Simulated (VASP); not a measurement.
AcTe, 2 atoms in the cell. The structure is cubic, space group Fm-3m (No. 225). Conventional cell: a = 6.601 Å, b = 6.601 Å, c = 6.601 Å, α = 90.00°, β = 90.00°, γ = 90.00°. Ac (site symmetry m-3m) has 6 Te at 3.30 Å as nearest neighbours. Around Te (site symmetry m-3m) lie 6 Ac at 3.30 Å. The cell comes from a database or a generator and needn't be the stable form of this composition.

```yaml
Program: VASP 6.6.1
Task: single point
Functional: PBEsol
Potentials_or_basis: VASP PAW PBE potentials, release 64 (Ac, Te)
Cutoff: 520 eV
k_mesh: 8 × 8 × 8
Occupations: gaussian, width 0.05 eV
Spin: no spin polarisation
Dipole_correction: no
Further_INCAR_settings: ALGO = Fast; EDIFF = 1e-07; NBANDS = 16
```

Potentials or basis: VASP PAW PBE potentials, release 64 (Ac, Te).

Run with:

```console
$ cat potpaw_PBE.64/Ac/POTCAR potpaw_PBE.64/Te/POTCAR > POTCAR
$ mpirun -np 1 vasp_std > vasp.out
```

Hardware: 1 thread of Intel(R) Xeon(R) 6975P-C (Granite Rapids), with other jobs on the host.

Question: Estimate the wall time of this run.

Answer: It took 48 s on 1 thread of Intel(R) Xeon(R) 6975P-C (Granite Rapids), on a shared host, peak memory 0.24 GiB. Counts: scf iterations 30, k points 29.
